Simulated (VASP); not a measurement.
Calculation: PBE GGA with D3 dispersion (Becke-Johnson damping), VASP's PBE PAW potentials (set 64) (plane waves; VASP).

VASP ran on this input.

File KPOINTS:
```
Automatic
0
G
  12 12 1
0 0 0
```

**KPOINTS_OPT**
```
k-points along high-symmetry lines
15
Line-mode
Reciprocal
  0.000000   0.000000   0.000000 ! GAMMA
  0.500000   0.000000   0.000000 ! M

  0.500000   0.000000   0.000000 ! M
  0.333333   0.333333   0.000000 ! K

  0.333333   0.333333   0.000000 ! K
  0.000000   0.000000   0.000000 ! GAMMA
```

### POSCAR
```
WSe2 bilayer
1
    3.2212959984     0.0000000000     0.0000000000
   -1.6106479992     2.7897238392     0.0000000000
    0.0000000000     0.0000000000    25.7132342065
W Se
2 4
Direct
  0.6666670000   0.3333330000   0.3746931490
  0.3333330000   0.6666670000   0.6253068510
  0.3333330000   0.6666670000   0.4412094699
  0.3333330000   0.6666670000   0.3081386516
  0.6666670000   0.3333330000   0.6918613484
  0.6666670000   0.3333330000   0.5587905301
```

INCAR:
```
LMAXMIX  =  6
SYSTEM  =  WSe2 bilayer
LREAL  =  .False.   # projection in real space or not
ISYM  =  0
LORBIT  =  11   # lm-projected
LVHAR  =  .True.
ISIF  =  2   # forces and stress, cell fixed
GGA  =  PE
LDIPOL  =  .True.
ISMEAR  =  0   # Gaussian
IDIPOL  =  3
LWAVE  =  .False.
ALGO  =  Normal
IVDW  =  12   # D3, Becke-Johnson
EDIFF  =  1E-6
LASPH  =  .True.
DIPOL  =  0.5 0.5 0.5
NELM  =  100   # most electronic steps
LCHARG  =  .False.
PREC  =  Accurate
ENCUT  =  400   # plane-wave cut-off (eV)
SIGMA  =  0.05
```

POTCAR, in this order: W_sv Se (PBE.64 set). Program: vasp_std.

Output

File OUTCAR:
```
 ion  position               nearest neighbor table
   1  0.667  0.333  0.375-   3 2.53   3 2.53   3 2.53   4 2.53   4 2.53   4 2.53
   2  0.333  0.667  0.625-   6 2.53   6 2.53   6 2.53   5 2.53   5 2.53   5 2.53
   3  0.333  0.667  0.441-   1 2.53   1 2.53   1 2.53
   4  0.333  0.667  0.308-   1 2.53   1 2.53   1 2.53
   5  0.667  0.333  0.692-   2 2.53   2 2.53   2 2.53
   6  0.667  0.333  0.559-   2 2.53   2 2.53   2 2.53
 Subroutine IBZKPT returns following result:
 Found     74 irreducible k-points:

 Following reciprocal coordinates:
            Coordinates               Weight
  0.000000  0.000000  0.000000      1.000000
  0.083333  0.000000  0.000000      2.000000
  0.000000  0.083333  0.000000      2.000000
 -0.083333  0.083333  0.000000      2.000000
  0.166667  0.000000  0.000000      2.000000
  0.000000  0.166667  0.000000      2.000000
 -0.166667  0.166667  0.000000      2.000000
  0.250000  0.000000  0.000000      2.000000
  0.000000  0.250000  0.000000      2.000000
 -0.250000  0.250000  0.000000      2.000000
  0.333333  0.000000  0.000000      2.000000
  0.000000  0.333333  0.000000      2.000000
 -0.333333  0.333333  0.000000      2.000000
  0.416667 -0.000000  0.000000      2.000000
  0.000000  0.416667  0.000000      2.000000
 -0.416667  0.416667  0.000000      2.000000
  0.500000  0.000000  0.000000      1.000000
  0.000000  0.500000  0.000000      1.000000
  0.500000  0.500000  0.000000      1.000000
  0.083333  0.083333  0.000000      2.000000
 -0.083333  0.166667  0.000000      2.000000
 -0.166667  0.083333  0.000000      2.000000
  0.166667  0.083333  0.000000      2.000000
 -0.083333  0.250000  0.000000      2.000000
 -0.250000  0.166667  0.000000      2.000000
 -0.166667  0.250000  0.000000      2.000000
  0.083333  0.166667  0.000000      2.000000
  0.250000 -0.083333  0.000000      2.000000
  0.250000  0.083333  0.000000      2.000000
 -0.083333  0.333333  0.000000      2.000000
 -0.333333  0.250000  0.000000      2.000000
 -0.250000  0.333333  0.000000      2.000000
  0.083333  0.250000  0.000000      2.000000
  0.333333 -0.083333  0.000000      2.000000
  0.333333  0.083333  0.000000      2.000000
 -0.083333  0.416667  0.000000      2.000000
 -0.416667  0.333333  0.000000      2.000000
 -0.333333  0.416667  0.000000      2.000000
  0.083333  0.333333  0.000000      2.000000
  0.416667 -0.083333  0.000000      2.000000
   k-points           NKPTS =     74   k-points in BZ     NKDIM =     74   number of bands    NBANDS=     31
   number of dos      NEDOS =    301   number of ions     NIONS =      6
   total plane-waves  NPLWV =  96768
   dimension x,y,z NGX =    24 NGY =   24 NGZ =  168
   dimension x,y,z NGXF=    48 NGYF=   48 NGZF=  336
   ions per type =               2   4
   PREC   = accura    normal or accurate (medium, high low for compatibility)
   ISTART =      0    job   : 0-new  1-cont  2-samecut
   ICHARG =      2    charge: 1-file 2-atom 10-const
   ISPIN  =      1    spin polarized calculation?
   LNONCOLLINEAR =      F non collinear calculations
   LSORBIT =      F    spin-orbit coupling
   INIWAV =      1    electr: 0-lowe 1-rand  2-diag
   ENCUT  =  400.0 eV  29.40 Ry    5.42 a.u.   5.25  5.25 41.93*2*pi/ulx,y,z
   NELM   =    100;   NELMIN=  2; NELMDL= -5     # of ELM steps
   EDIFF  = 0.1E-05   stopping-criterion for ELM
   LREAL  =      F    real-space projection
   NLSPLINE    = F    spline interpolate recip. space projectors
   LMAXMIX     =    6 max onsite mixed and CHGCAR
   VOSKOWN=      0    Vosko Wilk Nusair interpolation
   EDIFFG = 0.1E-04   stopping-criterion for IOM
   NSW    =      0    number of steps for IOM
   NBLOCK =      1;   KBLOCK =      1    inner block; outer block
...
```

### OSZICAR
```
       N       E                     dE             d eps       ncg     rms          rms(c)
DAV:   1     0.425804776728E+03    0.42580E+03   -0.24995E+04  5636   0.121E+03
DAV:   2    -0.139911845781E+02   -0.43980E+03   -0.43086E+03  5827   0.327E+02
DAV:   3    -0.438820956379E+02   -0.29891E+02   -0.29677E+02  5661   0.829E+01
DAV:   4    -0.448190704030E+02   -0.93697E+00   -0.93377E+00  5931   0.151E+01
DAV:   5    -0.448439960744E+02   -0.24926E-01   -0.24907E-01  5823   0.245E+00    0.310E+01
DAV:   6    -0.434089782272E+02    0.14350E+01   -0.91465E+00  5342   0.172E+01    0.115E+01
DAV:   7    -0.432058384881E+02    0.20314E+00   -0.47970E+00  5342   0.892E+00    0.536E+00
DAV:   8    -0.430089030487E+02    0.19694E+00   -0.91163E-01  5932   0.521E+00    0.119E+00
DAV:   9    -0.430115687009E+02   -0.26657E-02   -0.86396E-02  6193   0.142E+00    0.935E-01
DAV:  10    -0.430079375044E+02    0.36312E-02   -0.25290E-02  5731   0.101E+00    0.137E-01
DAV:  11    -0.430076534204E+02    0.28408E-03   -0.23179E-03  5650   0.308E-01    0.157E-01
DAV:  12    -0.430075919040E+02    0.61516E-04   -0.17555E-04  5535   0.718E-02    0.814E-02
DAV:  13    -0.430075527166E+02    0.39187E-04   -0.26592E-04  5640   0.690E-02    0.256E-02
DAV:  14    -0.430076303633E+02   -0.77647E-04   -0.42859E-05  5271   0.281E-02    0.336E-02
DAV:  15    -0.430076992231E+02   -0.68860E-04   -0.22829E-05  4920   0.183E-02    0.204E-02
DAV:  16    -0.430077468384E+02   -0.47615E-04   -0.15101E-05  5089   0.199E-02    0.842E-03
DAV:  17    -0.430077708672E+02   -0.24029E-04   -0.24124E-06  4053   0.670E-03    0.566E-03
DAV:  18    -0.430077914125E+02   -0.20545E-04   -0.21781E-06  4162   0.441E-03    0.331E-03
DAV:  19    -0.430078004293E+02   -0.90168E-05   -0.20541E-06  4059   0.420E-03    0.169E-03
DAV:  20    -0.430078243259E+02   -0.23897E-04   -0.90778E-07  3880   0.293E-03    0.435E-04
DAV:  21    -0.430078358422E+02   -0.11516E-04   -0.54665E-07  3822   0.145E-03    0.430E-04
DAV:  22    -0.430078418872E+02   -0.60451E-05   -0.37003E-07  3768   0.116E-03    0.117E-04
DAV:  23    -0.430078438840E+02   -0.19967E-05   -0.11579E-07  3569   0.638E-04    0.184E-04
DAV:  24    -0.430078442617E+02   -0.37773E-06   -0.28800E-08  3302   0.337E-04
   1 F= -.45510469E+02 E0= -.45510469E+02  d E =-.946340E-23
       N       E                     dE             ncg
```

File OUTCAR:
```
------------------------ aborting loop because EDIFF is reached ----------------------------------------
 Edisp (eV)   -2.50263
  FORCE on cell =-STRESS in cart. coord.  units (eV):
  Direction    XX          YY          ZZ          XY          YZ          ZX
  --------------------------------------------------------------------------------------
  Total       3.43732     3.43739    -0.02324     0.00005     0.00000    -0.00000
  in kB      23.83318    23.83369    -0.16115     0.00034     0.00001    -0.00001
  external pressure =       15.84 kB  Pullay stress =        0.00 kB
  volume of cell :      231.07
      direct lattice vectors                 reciprocal lattice vectors
     3.221295998  0.000000000  0.000000000     0.310434061  0.179229210  0.000000000
    -1.610647999  2.789723839  0.000000000     0.000000000  0.358458420  0.000000000
     0.000000000  0.000000000 25.713234207     0.000000000  0.000000000  0.038890479
 POSITION                                       TOTAL-FORCE (eV/Angst)
 -----------------------------------------------------------------------------------
      1.61065      0.92991      9.63457        -0.000061      0.000036     -0.010989
     -0.00000      1.85982     16.07866         0.000060     -0.000036      0.010991
     -0.00000      1.85982     11.34492         0.000030     -0.000018      0.001353
     -0.00000      1.85982      7.92324         0.000031     -0.000018      0.002184
      1.61065      0.92991     17.78999        -0.000030      0.000018     -0.002185
      1.61065      0.92991     14.36831        -0.000030      0.000018     -0.001354
 -----------------------------------------------------------------------------------
    total drift:                               -0.000000      0.000000      0.000004
  FREE ENERGIE OF THE ION-ELECTRON SYSTEM (eV)
  ---------------------------------------------------
  free  energy   TOTEN  =       -45.5104694922 eV

  energy  without entropy=      -45.5104694922  energy(sigma->0) =      -45.51046949

 total charge

# of ion       s       p       d       tot
------------------------------------------
    1        2.312   6.290   3.401  12.003
    2        2.312   6.290   3.401  12.003
    3        1.478   2.359   0.075   3.912
    4        1.476   2.361   0.072   3.909
    5        1.476   2.361   0.072   3.909
    6        1.478   2.359   0.075   3.912
--------------------------------------------------
tot         10.533  22.021   7.095  39.649
```
(Selected blocks of OUTCAR.)

The cell holds a wide vacuum, so values per volume refer to the whole cell.

The cell is a sheet with vacuum, built from a generated structure.
